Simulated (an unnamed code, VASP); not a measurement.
# Si: VASP beside the unnamed code, part 2 of 3

Wanted: the spread between two codes on one cell, functional and k mesh. Of the first pair: The cell is taken from a series of runs on this material, whose earlier steps may have relaxed, scaled, displaced or heated it; both programs get it as it stands.

VASP 6.6.1 and the unnamed code.

So far: Set-up; the unnamed code: single point, LDA, pair 1.

## 3. VASP: single point, LDA, pair 1

Level of this step: LDA; plane waves and PAW (Si) (VASP).

The same cell, functional (in two slightly different forms), mesh and smearing now go to VASP, with its own data sets.

Lines of VASP's logs that name or quote its potential files are left out.

The input, INCAR:

```
SYSTEM = Si
PREC = Accurate
ENCUT = 500
EDIFF = 1E-06
NELM = 120
ISMEAR = -1
SIGMA = 0.03
LREAL = .FALSE.
ALGO = Normal
GGA = PW92
NBANDS = 84
LORBIT = 11
LWAVE = .FALSE.
LCHARG = .FALSE.
ISIF = 2
LASPH = .TRUE.
GGA_COMPAT = .FALSE.
KPAR = 4
```

The input, POSCAR:

```
Si
1.0
    8.4978037057      0.0000000000      0.0000000000
    0.0000000000      8.4978037057      0.0000000000
    0.0000000000      0.0000000000      8.4978037057
Si
30
Direct
    0.5586549674      0.3003664806      0.6493526570
    0.0388987614      0.6266933108      0.5778725861
    0.3238989248      0.0906383277      0.2648714679
    0.7344287362      0.6678970420      0.0352449205
    0.6895595173      0.8573482728      0.4104048475
    0.7020545715      0.1334445445      0.4878712358
    0.8557338694      0.5807741899      0.3733363460
    0.5711324777      0.0894020219      0.1193204182
    0.6132572331      0.2779148187      0.9187579245
    0.2914134193      0.7273449498      0.5792767859
    0.8751780426      0.8376207983      0.6186900988
    0.3629014803      0.5259569704      0.4079627567
    0.6161269094      0.6667284457      0.7829672966
    0.5783068672      0.5485812941      0.2322988002
    0.5584459825      0.9076576669      0.6540566892
    0.3278411981      0.0434173283      0.5448089416
    0.2890384107      0.3425522914      0.6092156325
    0.9614223499      0.3352716988      0.2126843373
    0.6862419911      0.2934420072      0.2725661541
    0.3695128641      0.5467359285      0.7856913814
    0.9152878227      0.1792572608      0.6563276705
    0.0287578393      0.0603334939      0.2253607390
    0.7693955284      0.0136734340      0.8236217467
    0.0569886919      0.0087616040      0.4983258570
    0.0030650676      0.4174473006      0.7486309198
    0.2390124452      0.3569238201      0.2309095360
    0.7518521174      0.4906087879      0.6158296164
    0.8009974591      0.9293744364      0.0940392106
    0.8522553980      0.4246472460      0.9768455141
    0.4084624294      0.4389641030      0.0311058637
```

The input, KPOINTS:

```
Automatic mesh
0
Gamma
2 2 2
0 0 0
```

PAW data sets: Si (LDA family, release 64).

Launch:

```sh
$ mpirun -np 4 vasp_std
```

Numbers of over 12 decimals in the logs are rounded to 6 here.

The program printed:

```text
[banner, memory and clock lines left out]
running    4 mpi-ranks, on    1 nodes
 distrk:  each k-point on    1 cores,    4 groups
 distr:  one band on    1 cores,    1 groups

 POSCAR found type information on POSCAR Si
 POSCAR found :  1 types and      30 ions
|                                                                             |
|               ----> ADVICE to this user running VASP <----                  |
|                                                                             |
|     You have a (more or less) 'large supercell' and for larger cells it     |
|     might be more efficient to use real-space projection operators.         |
|     Therefore, try LREAL= Auto in the INCAR file.                           |
|     Mind: For very accurate calculation, you might also keep the            |
|     reciprocal projection scheme (i.e. LREAL=.FALSE.).                      |
|                                                                             |

|                                                                             |
|               ----> ADVICE to this user running VASP <----                  |
|                                                                             |
|     You enforced a specific xc type in the INCAR file but a different       |
|     [... a line on the potential file left out ...]
|     I HOPE YOU KNOW WHAT YOU ARE DOING!                                     |
|                                                                             |

 LDA part: xc-table for (Slater(with rela. corr.)+PW92), standard interpolation
 POSCAR, INCAR and KPOINTS ok, starting setup
 FFT: planning ... GRIDC
 FFT: planning ... GRID_SOFT
 FFT: planning ... GRID
 WAVECAR not read
 entering main loop
       N       E                     dE             d eps       ncg     rms          rms(c)
DAV:   1     0.312487885806E+03    0.31249E+03   -0.44807E+04  1344   0.115E+03
DAV:   2    -0.136602899306E+03   -0.44909E+03   -0.42519E+03  1608   0.178E+02
DAV:   3    -0.169371839136E+03   -0.32769E+02   -0.31691E+02  1728   0.423E+01
DAV:   4    -0.170508150479E+03   -0.11363E+01   -0.11268E+01  1808   0.924E+00
DAV:   5    -0.170549000100E+03   -0.40850E-01   -0.40795E-01  1736   0.160E+00    0.186E+01
DAV:   6    -0.166889545907E+03    0.36595E+01   -0.49920E+00  1632   0.560E+00    0.108E+01
DAV:   7    -0.165975973636E+03    0.91357E+00   -0.36536E+00  1624   0.411E+00    0.274E+00
DAV:   8    -0.165933697496E+03    0.42276E-01   -0.34734E-01  1640   0.165E+00    0.125E+00
DAV:   9    -0.165926688335E+03    0.70092E-02   -0.48931E-02  1640   0.567E-01    0.541E-01
DAV:  10    -0.165926436060E+03    0.25228E-03   -0.71735E-03  1672   0.214E-01    0.248E-01
DAV:  11    -0.165927111222E+03   -0.67516E-03   -0.20122E-03  1552   0.107E-01    0.793E-02
DAV:  12    -0.165927309726E+03   -0.19850E-03   -0.34500E-04  1768   0.443E-02    0.526E-02
DAV:  13    -0.165927540811E+03   -0.23108E-03   -0.20159E-04  1504   0.297E-02    0.215E-02
DAV:  14    -0.165927546980E+03   -0.61699E-05   -0.12569E-05  1824   0.915E-03    0.113E-02
DAV:  15    -0.165927552458E+03   -0.54779E-05   -0.39106E-06  1408   0.465E-03    0.391E-03
DAV:  16    -0.165927553403E+03   -0.94490E-06   -0.63397E-07  1120   0.204E-03
   1 F= -.16592755E+03 E0= -.16591691E+03  d E =-.212893E-01
```

OUTCAR, selected parts (step 3):

```text
ion  position               nearest neighbor table
   1  0.559  0.300  0.649-   6 2.32  27 2.32   9 2.34  17 2.34  20 2.88  16 3.07
   2  0.039  0.627  0.578-  11 2.30  10 2.31  25 2.32   7 2.37  27 2.72
   3  0.324  0.091  0.265-  26 2.39  16 2.41   8 2.44  22 2.54  24 3.09
   4  0.734  0.668  0.035-  28 2.35  29 2.35  14 2.36  13 2.37   7 3.14
   5  0.690  0.857  0.410-  11 2.38  15 2.39   6 2.44   7 2.76  28 2.92
   6  0.702  0.133  0.488-  19 2.28   1 2.32  21 2.34   5 2.44  15 2.68  23 3.08  11 3.12
   7  0.856  0.581  0.373-   2 2.37  27 2.37  18 2.65  14 2.66   5 2.76  19 2.96  11 3.02   4 3.14

  LATTYP: Found a simple cubic cell.
 ALAT       =     8.4978037057

 Subroutine GETGRP returns: Found  1 space group operations
 (whereof  1 operations were pure point group operations)

The static configuration has the point symmetry C_1 .

 Found      8 irreducible k-points:

   k-points           NKPTS =      8   k-points in BZ     NKDIM =      8   number of bands    NBANDS=     84

   dimension x,y,z NGX =    64 NGY =   64 NGZ =   64
   dimension x,y,z NGXF=   128 NGYF=  128 NGZF=  128

   ENCUT  =  500.0 eV  36.75 Ry    6.06 a.u.  15.49 15.49 15.49*2*pi/ulx,y,z

   NELECT =     120.0000    total number of electrons

 k-points in reciprocal lattice and weights: Automatic mesh
   0.00000000  0.00000000  0.00000000       0.125
   0.50000000  0.00000000  0.00000000       0.125
   0.00000000  0.50000000  0.00000000       0.125
   0.00000000  0.00000000  0.50000000       0.125
   0.50000000  0.50000000  0.00000000       0.125
   0.00000000  0.50000000  0.50000000       0.125
   0.50000000  0.00000000  0.50000000       0.125
   0.50000000  0.50000000  0.50000000       0.125

 average (electrostatic) potential at core
       1 -85.1025       2 -85.1692       3 -85.6944       4 -85.3390       5 -85.1038
       6 -85.0903       7 -85.3537       8 -85.4127       9 -85.2342      10 -85.3717
      11 -85.2137      12 -85.3555      13 -85.0663      14 -85.3261      15 -85.5291
      16 -85.6545      17 -85.3365      18 -85.3260      19 -85.3809      20 -85.3432
      21 -85.1576      22 -85.5986      23 -85.4189      24 -85.2054      25 -85.2728
      26 -85.3930      27 -85.1999      28 -85.6165      29 -85.2797      30 -85.2612

 E-fermi :   5.5889

 k-point     1 :       0.0000    0.0000    0.0000
  band No.  band energies     occupation
    ...
     56       4.3941      2.00000
     57       4.5313      2.00000
     58       4.6514      2.00000
     59       4.9911      2.00000
     60       5.1909      2.00000
     61       5.6252      0.45898
     62       5.9601      0.00001
     63       6.1898      0.00000
     64       6.3352      0.00000
     65       6.6496      0.00000
    ...

 k-point     2 :       0.5000    0.0000    0.0000
  band No.  band energies     occupation
    ...
     56       4.9330      2.00000
     57       5.0637      2.00000
     58       5.1739      2.00000
     59       5.3171      1.99977
     60       5.4589      1.97407
     61       5.7463      0.01047
     62       5.9352      0.00002
     63       6.5095      0.00000
     64       6.5968      0.00000
     65       6.7201      0.00000
    ...

 k-point     3 :       0.0000    0.5000    0.0000
  band No.  band energies     occupation
    ...
     56       4.9178      2.00000
     57       5.1328      2.00000
     58       5.2266      1.99999
     59       5.2900      1.99991
     60       5.4934      1.92044
     61       5.6713      0.12038
     62       6.0340      0.00000
     63       6.1402      0.00000
     64       6.4513      0.00000
     65       6.5867      0.00000
    ...

  Total        0.7283909     -1.4843381      4.3467644      4.2668630     -1.6935795     -1.6564308
  in kB        1.9017569     -3.8754607     11.3489739     11.1403592     -4.4217694     -4.3247778
  external PRESSURE =       3.1250901 kB  Pullay stress =       0.0000000 kB

  energy-cutoff  :      500.00
  volume of cell :      613.65
      direct lattice vectors                 reciprocal lattice vectors
     8.497803706  0.000000000  0.000000000     0.117677465  0.000000000  0.000000000
     0.000000000  8.497803706  0.000000000     0.000000000  0.117677465  0.000000000
     0.000000000  0.000000000  8.497803706     0.000000000  0.000000000  0.117677465

 POSITION                                       TOTAL-FORCE (eV/Angst)
 -----------------------------------------------------------------------------------
      4.74734      2.55246      5.51807        -0.005209      0.021574      0.000018
      0.33055      5.32552      4.91065        -0.023540     -0.009267      0.003920
      2.75243      0.77023      2.25083         0.010668     -0.000243      0.005357
      6.24103      5.67566      0.29950         0.009829      0.002136      0.017239
      5.85974      7.28558      3.48754         0.003792     -0.017114     -0.007191
      5.96592      1.13399      4.14583        -0.010204      0.008412     -0.013086
      7.27186      4.93531      3.17254        -0.000473      0.025592      0.012159
      4.85337      0.75972      1.01396         0.004940      0.011523      0.006901
      5.21134      2.36167      7.80742         0.006745     -0.011884      0.006280
      2.47637      6.18083      4.92258         0.007974      0.013857     -0.004819
      7.43709      7.11794      5.25751         0.018628     -0.017870     -0.008079
      3.08387      4.46948      3.46679        -0.004244     -0.003679     -0.001813
      5.23573      5.66573      6.65350        -0.005343     -0.008282     -0.013111
      4.91434      4.66174      1.97403         0.005695     -0.009124     -0.013869
      4.74556      7.71310      5.55805         0.013892      0.017752      0.006863
      2.78593      0.36895      4.62968        -0.012328     -0.000241     -0.000402
      2.45619      2.91094      5.17699         0.011803     -0.002238     -0.005182
      8.16998      2.84907      1.80735        -0.013806     -0.020032     -0.027184
      5.83155      2.49361      2.31621         0.016599      0.004324      0.006863
      3.14005      4.64605      6.67665        -0.005370     -0.013670      0.004495
      7.77794      1.52329      5.57734         0.019603     -0.010441     -0.005354
      0.24438      0.51270      1.91507         0.006554      0.017108      0.009923
      6.53817      0.11619      6.99898        -0.005184      0.010905     -0.004328
      0.48428      0.07445      4.23468         0.006318     -0.005583      0.012619
      0.02605      3.54739      6.36172        -0.038258      0.009221     -0.007217
      2.03108      3.03307      1.96222        -0.014846      0.001986      0.000781
      6.38909      4.16910      5.23320         0.007369     -0.000967      0.011680
      6.80672      7.89764      0.79913        -0.009576     -0.013199     -0.004937
      7.24230      3.60857      8.30104         0.004390      0.002965      0.011333
      3.47103      3.73023      0.26433        -0.006417     -0.003520      0.000140
 -----------------------------------------------------------------------------------
    total drift:                               -0.000060     -0.000055      0.000058

  FREE ENERGIE OF THE ION-ELECTRON SYSTEM (eV)
  ---------------------------------------------------
  free  energy   TOTEN  =      -165.9275534033 eV

  energy  without entropy=     -165.9062640579  energy(sigma->0) =     -165.91690873

 total charge
# of ion       s       p       d       tot
------------------------------------------
    1        0.799   0.903   0.000   1.701
    2        0.796   0.912   0.000   1.708
    3        0.794   0.825   0.000   1.619
    4        0.779   0.900   0.000   1.679
    5        0.830   0.808   0.000   1.639
    6        0.793   0.917   0.000   1.710
    7        0.832   0.788   0.000   1.620
    8        0.795   0.867   0.000   1.662
    9        0.777   0.900   0.000   1.677
   10        0.822   0.836   0.000   1.659
   11        0.797   0.888   0.000   1.685
   12        0.797   0.877   0.000   1.674
   13        0.795   0.905   0.000   1.700
   14        0.778   0.890   0.000   1.668
   15        0.796   0.835   0.000   1.631
   16        0.802   0.818   0.000   1.621
   17        0.831   0.821   0.000   1.652
   18        0.763   0.915   0.000   1.678
   19        0.799   0.879   0.000   1.678
   20        0.796   0.882   0.000   1.678
   21        0.784   0.929   0.000   1.713
   22        0.802   0.821   0.000   1.623
   23        0.799   0.843   0.000   1.642
   24        0.790   0.905   0.000   1.695
   25        0.789   0.908   0.000   1.697
   26        0.790   0.889   0.000   1.679
   27        0.791   0.885   0.000   1.676
   28        0.779   0.854   0.000   1.633
   29        0.782   0.899   0.000   1.681
   30        0.796   0.889   0.000   1.685
--------------------------------------------------
tot         23.876  26.188   0.000  50.064

[... 3 further parts left out ...]
```

The gap is under twice the smearing width, so the edge states are partly filled and the run can't tell a small gap from a semimetal.

## 4. Comparison

Known differences besides the potentials themselves: the cutoff is 420 eV in the unnamed code and 500 eV in VASP; VASP's log shows a relativistic correction to its local exchange, the unnamed code's none. Total energies have different zeros and are not compared.

Compared:

```tsv
quantity	unnamed code	VASP	difference
pressure (GPa)	0.32	0.31	+0.01
```

The largest component of a force difference here is 4 meV/Å.

## 5. The unnamed code: relaxation, LDA

The two programs are compared at the cell with which this relaxation starts, whose forces are those of its first step.

The structure compared here is the start of the unnamed-code relaxation; VASP solves that cell, so the two are compared at the walk's first step.

The input, input.yaml:

```yaml
crystal:
  lattice:
    - [8.4978037057, 0.0, 0.0]
    - [0.0, 8.4978037057, 0.0]
    - [0.0, 0.0, 8.4978037057]
  atoms:
    - { symbol: Si, position: [0.5404505166, 0.2842722666, 0.5958377248] }
    - { symbol: Si, position: [0.0849184164, 0.565544422, 0.5377807126] }
    - { symbol: Si, position: [0.3511980367, 0.116204938, 0.2412881139] }
    - { symbol: Si, position: [0.6806296511, 0.7053789074, 0.0259203776] }
    - { symbol: Si, position: [0.6972605126, 0.8066185955, 0.3665704779] }
    - { symbol: Si, position: [0.7098224417, 1.1098732917, 0.4274772921] }
    - { symbol: Si, position: [0.8383610047, 0.5589732338, 0.3684426204] }
    - { symbol: Si, position: [0.5782038858, 1.0915580306, 0.0778159949] }
    - { symbol: Si, position: [0.6299221128, 0.3151145277, -0.1072413875] }
    - { symbol: Si, position: [0.2506270559, 0.7986531832, 0.5631252392] }
    - { symbol: Si, position: [0.8617575758, 0.8259936893, 0.6128308922] }
    - { symbol: Si, position: [0.4266235689, 0.5495037514, 0.5145586207] }
    - { symbol: Si, position: [0.6064218655, 0.6419383603, 0.7387258246] }
    - { symbol: Si, position: [0.5579804869, 0.5603788015, 0.2678383049] }
    - { symbol: Si, position: [0.5853068268, 0.9070185849, 0.6317834515] }
    - { symbol: Si, position: [0.3749138618, 0.074466658, 0.5438433791] }
    - { symbol: Si, position: [0.1875314793, 0.289083982, 0.574982023] }
    - { symbol: Si, position: [-0.0221991617, 0.3599254956, 0.2008953281] }
    - { symbol: Si, position: [0.7093871413, 1.3148883443, 0.2489957573] }
    - { symbol: Si, position: [0.3570667867, 0.4686215155, -0.2214310417] }
    - { symbol: Si, position: [0.8337450953, 0.1745554058, 0.6664555256] }
    - { symbol: Si, position: [1.0593826779, 0.0880378766, 0.2496733373] }
    - { symbol: Si, position: [0.7423327992, 0.952107567, -0.1450460524] }
    - { symbol: Si, position: [1.0641340594, 1.0195766385, 0.5293906915] }
    - { symbol: Si, position: [1.0244411088, 0.439976797, 0.7830176072] }
    - { symbol: Si, position: [0.2573437609, 0.4059206264, 0.3001149106] }
    - { symbol: Si, position: [0.7896775298, 0.4528916957, 0.6203937688] }
    - { symbol: Si, position: [0.7982712728, 0.9535835031, 0.1458542297] }
    - { symbol: Si, position: [0.840395318, 0.4856254395, -0.0013803553] }
    - { symbol: Si, position: [0.4142156854, 0.4034937464, 0.0797345828] }
kpoints:
  mp_grid: { grid: [2, 2, 2] }
scf:
  occupations: { method: fermi_dirac, width: 0.03 }
  n_extra_bands: 23
hamiltonian:
  xc: lda
  pseudopotentials: { kind: paw }
output:
  forces: true
relax:
  f_tol: 0.05
  max_steps: 60
```

Launch:

```sh
$ dft run input.yaml --threads 8 --pin off --max-ram 40960MiB --backend cuda --events-out ev --progress --plain --runs-dir out
```

The program printed:

```text
[...]
Crystal: 30 atoms, lattice volume = 613.649 Å³
Basis set: ecut = 420 eV, 11981 PW (Γ)
Bands: 83, of which v1, the nominal top of the filled ones, is band 60 counted from 1 (59 counted from 0)
Symmetry: 1 space group operations
[...]
k-points: 8
[...]
SCF iter   1: F=—  HF=-18241.667423 eV  |F-HF|=—  |Δ(HF+E_count)|=         —  Δρ=5.16e-3  dr2=3.00e-1  ethr=1.77e-3  ⟨swp⟩=8.9  Hψ=3956  notcnv=0  defer=6
[...]
- { symbol: Si, position: [0.323899, 0.090638, 0.264871] }
    - { symbol: Si, position: [0.734429, 0.667897, 0.035245] }
    - { symbol: Si, position: [0.689560, 0.857348, 0.410405] }
    - { symbol: Si, position: [0.702055, 1.133445, 0.487871] }
    - { symbol: Si, position: [0.855734, 0.580774, 0.373336] }
    - { symbol: Si, position: [0.571132, 1.089402, 0.119320] }
[...]
- { symbol: Si, position: [0.751852, 0.490609, 0.615830] }
    - { symbol: Si, position: [0.800997, 0.929374, 0.094039] }
    - { symbol: Si, position: [0.852255, 0.424647, -0.023154] }
    - { symbol: Si, position: [0.408462, 0.438964, 0.031106] }
```

It took 7.1 s on 1 × NVIDIA GB200 with 8 threads of Arm Neoverse V2, shared host; peak memory 1.2 GiB.

(Continued in part 3 of 3.)

[Lines on the potential files, build, host, timing and source positions are cut from VASP's logs without a mark.]

[Logs are printed without paths, hosts, clocks, repeated set-up lines and the standing remarks that a program may print on its own settings, such as how far it seeks lower states.]

[Hosts, paths, dates, database ids (printed as entryN), source tags and the programs' standing remarks are cut or masked in the printed files.]

[VASP runs that did not converge can be left out without a line of their own.]
